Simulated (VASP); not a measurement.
VASP ran on this input.

INCAR:
```
SYSTEM = Al3Sc
PREC = Accurate
ENCUT = 400
EDIFF = 1E-6
NELM = 100
ALGO = Normal
LREAL = .FALSE.
LASPH = .TRUE.
ISMEAR = 1
SIGMA = 0.1
GGA = PE
LMAXMIX = 4
LWAVE = .FALSE.
LCHARG = .FALSE.
ISIF = 2
```

File KPOINTS:
```
Automatic mesh
0
Gamma
6 6 6
0 0 0
```

**POSCAR**
```
Al3Sc
1
    4.1820000000     0.0000000000     0.0000000000
    0.0000000000     4.1820000000     0.0000000000
    0.0000000000     0.0000000000     4.1820000000
Sc Al
1 3
Cartesian
  0.0000000000   0.0000000000   0.0000000000
  0.0000000000   0.5000000000   0.5000000000
  0.5000000000   0.0000000000   0.5000000000
  0.5000000000   0.5000000000   0.0000000000
```

POTCAR, in this order: Sc_sv Al (PBE.64 set). Program: vasp_std.

What VASP printed:

**standard output**
```
...
|           W    W  A    A  R    R  N    N  II  N    N   GGGG   !!!           |
|                                                                             |
|     The distance between some ions is very small. Please check the          |
|     nearest-neighbor list in the OUTCAR file.                               |
|     I HOPE YOU KNOW WHAT YOU ARE DOING!                                     |
|                                                                             |
 -----------------------------------------------------------------------------

 POSCAR, INCAR and KPOINTS ok, starting setup
 WAVECAR not read
 entering main loop
       N       E                     dE             d eps       ncg     rms          rms(c)
DAV:   1     0.281581851156E+03    0.28158E+03   -0.17522E+04   950   0.177E+03
DAV:   2     0.411032914166E+02   -0.24048E+03   -0.23792E+03   896   0.688E+02
DAV:   3    -0.763630563219E+01   -0.48740E+02   -0.48379E+02  1296   0.249E+02
DAV:   4    -0.332836988592E+02   -0.25647E+02   -0.25200E+02  1224   0.136E+02
DAV:   5    -0.488722551975E+02   -0.15589E+02   -0.15224E+02  1088   0.930E+01    0.381E+03
DAV:   6     0.293418623258E+03    0.34229E+03   -0.45198E+02   950   0.361E+02    0.308E+03
DAV:   7     0.153016620894E+03   -0.14040E+03   -0.19451E+03  1298   0.623E+02    0.368E+03
DAV:   8     0.375985355501E+03    0.22297E+03   -0.66807E+02  1014   0.821E+02    0.890E+02
DAV:   9     0.346855684449E+03   -0.29130E+02   -0.23335E+02   994   0.208E+02    0.624E+02
DAV:  10     0.343464054768E+03   -0.33916E+01   -0.69051E+01  1112   0.944E+01    0.101E+03
DAV:  11     0.330289991025E+03   -0.13174E+02   -0.54122E+01  1174   0.808E+01    0.201E+03
DAV:  12     0.343187340055E+03    0.12897E+02   -0.27849E+01  1148   0.803E+01    0.156E+03
DAV:  13     0.347392142956E+03    0.42048E+01   -0.13081E+01  1172   0.367E+01    0.969E+02
DAV:  14     0.349203280245E+03    0.18111E+01   -0.47420E+00  1166   0.246E+01    0.593E+02
DAV:  15     0.349933867995E+03    0.73059E+00   -0.30103E+00   990   0.213E+01    0.301E+02
DAV:  16     0.349940555383E+03    0.66874E-02   -0.15287E+00   980   0.122E+01    0.139E+02
DAV:  17     0.349920871202E+03   -0.19684E-01   -0.87157E-01  1026   0.111E+01    0.109E+02
DAV:  18     0.349837557097E+03   -0.83314E-01   -0.81477E-01  1028   0.847E+00    0.135E+02
DAV:  19     0.349866649051E+03    0.29092E-01   -0.44615E-01  1018   0.913E+00    0.482E+01
DAV:  20     0.349860176433E+03   -0.64726E-02   -0.14369E-01   952   0.391E+00    0.302E+01
DAV:  21     0.349855217327E+03   -0.49591E-02   -0.66096E-02   930   0.323E+00    0.414E+00
DAV:  22     0.349849823464E+03   -0.53939E-02   -0.56056E-02  1150   0.251E+00    0.735E+00
DAV:  23     0.349847723056E+03   -0.21004E-02   -0.21339E-02   978   0.126E+00    0.122E+01
DAV:  24     0.349846939941E+03   -0.78312E-03   -0.21177E-02  1142   0.132E+00    0.517E+00
DAV:  25     0.349845997949E+03   -0.94199E-03   -0.91872E-03  1058   0.894E-01    0.647E+00
DAV:  26     0.349845418592E+03   -0.57936E-03   -0.59193E-03   920   0.608E-01    0.242E+00
DAV:  27     0.349845003326E+03   -0.41527E-03   -0.43973E-03   942   0.502E-01    0.806E-01
DAV:  28     0.349844722052E+03   -0.28127E-03   -0.32897E-03   994   0.437E-01    0.912E-01
DAV:  29     0.349844477702E+03   -0.24435E-03   -0.26999E-03   982   0.370E-01    0.189E-01
DAV:  30     0.349844310839E+03   -0.16686E-03   -0.17451E-03   942   0.275E-01    0.353E-01
DAV:  31     0.349844187994E+03   -0.12285E-03   -0.12590E-03   958   0.246E-01    0.409E-01
DAV:  32     0.349844094147E+03   -0.93848E-04   -0.97224E-04  1046   0.209E-01    0.847E-02
DAV:  33     0.349844021876E+03   -0.72271E-04   -0.73057E-04   854   0.169E-01    0.552E-02
DAV:  34     0.349843968351E+03   -0.53525E-04   -0.55252E-04   788   0.145E-01    0.160E-01
DAV:  35     0.349843928773E+03   -0.39577E-04   -0.41105E-04   828   0.131E-01    0.212E-02
DAV:  36     0.349843898107E+03   -0.30667E-04   -0.31227E-04   776   0.105E-01    0.822E-02
DAV:  37     0.349843875189E+03   -0.22918E-04   -0.23335E-04   762   0.943E-02    0.624E-02
DAV:  38     0.349843857606E+03   -0.17583E-04   -0.17746E-04   774   0.772E-02    0.921E-02
DAV:  39     0.349843844701E+03   -0.12904E-04   -0.13159E-04   766   0.699E-02    0.732E-02
DAV:  40     0.349843835433E+03   -0.92685E-05   -0.10152E-04   764   0.576E-02    0.108E-01
DAV:  41     0.349843819995E+03   -0.15438E-04   -0.15011E-04   756   0.522E-02    0.103E-01
DAV:  42     0.349843816150E+03   -0.38445E-05   -0.40534E-05   742   0.371E-02    0.128E-01
DAV:  43     0.349843812783E+03   -0.33677E-05   -0.30309E-05   710   0.324E-02    0.118E-01
DAV:  44     0.349843810369E+03   -0.24140E-05   -0.22615E-05   690   0.275E-02    0.138E-01
DAV:  45     0.349843808700E+03   -0.16689E-05   -0.19145E-05   688   0.238E-02    0.138E-01
DAV:  46     0.349843807091E+03   -0.16093E-05   -0.18728E-05   662   0.196E-02    0.158E-01
DAV:  47     0.349843806286E+03   -0.80466E-06   -0.79144E-06   654   0.154E-02
   1 F= 0.34984381E+03 E0= 0.34984339E+03  d E =0.123711E-02
```

### OUTCAR
```
------------------------ aborting loop because EDIFF is reached ----------------------------------------
  FORCE on cell =-STRESS in cart. coord.  units (eV):
  Direction    XX          YY          ZZ          XY          YZ          ZX
  --------------------------------------------------------------------------------------
  Total      276.2528278    276.2528278    276.2528278     46.8986210     46.8986210     46.8986210
  in kB     6051.5305377   6051.5305377   6051.5305377   1027.3503429   1027.3503429   1027.3503429
  external PRESSURE =    6051.5305377 kB  Pullay stress =       0.0000000 kB
  volume of cell :       73.14
      direct lattice vectors                 reciprocal lattice vectors
     4.182000000  0.000000000  0.000000000     0.239120038  0.000000000  0.000000000
     0.000000000  4.182000000  0.000000000     0.000000000  0.239120038  0.000000000
     0.000000000  0.000000000  4.182000000     0.000000000  0.000000000  0.239120038
 POSITION                                       TOTAL-FORCE (eV/Angst)
 -----------------------------------------------------------------------------------
      0.00000      0.00000      0.00000      -385.060567   -385.060567   -385.060567
      0.00000      0.50000      0.50000      -187.106622    286.083594    286.083594
      0.50000      0.00000      0.50000       286.083594   -187.106622    286.083594
      0.50000      0.50000      0.00000       286.083594    286.083594   -187.106622
 -----------------------------------------------------------------------------------
    total drift:                                0.009153      0.009153      0.009152
  FREE ENERGIE OF THE ION-ELECTRON SYSTEM (eV)
  ---------------------------------------------------
  free  energy   TOTEN  =       349.8438062859 eV

  energy  without entropy=      349.8425691712  energy(sigma->0) =      349.84339391
```
(Selected blocks of OUTCAR.)

Task: Read the log: what went wrong, and how is it fixed?

Result: The cause: fractional coordinates stand under the word Cartesian. The run ends without an error. Against the sound run, the energy per atom (σ→0) goes up by 92.267 eV/atom; the pressure rises by 609.41 GPa; the largest force increases by 666.944 eV/Å. To mend it, correct POSCAR.
### POSCAR
```
Al3Sc
1
    4.1820000000     0.0000000000     0.0000000000
    0.0000000000     4.1820000000     0.0000000000
    0.0000000000     0.0000000000     4.1820000000
Sc Al
1 3
Direct
  0.0000000000   0.0000000000   0.0000000000
  0.0000000000   0.5000000000   0.5000000000
  0.5000000000   0.0000000000   0.5000000000
  0.5000000000   0.5000000000   0.0000000000
```
The mended run (PBE GGA, plane waves, VASP's PBE PAW potentials (set 64)) converges, and its OSZICAR ends with
```
   1 F= -.19226407E+02 E0= -.19224483E+02  d E =-.577208E-02
```

The compound is Al3Sc in the L1_2 structure. The cell was not relaxed at this level, atoms are displaced from their ideal sites.
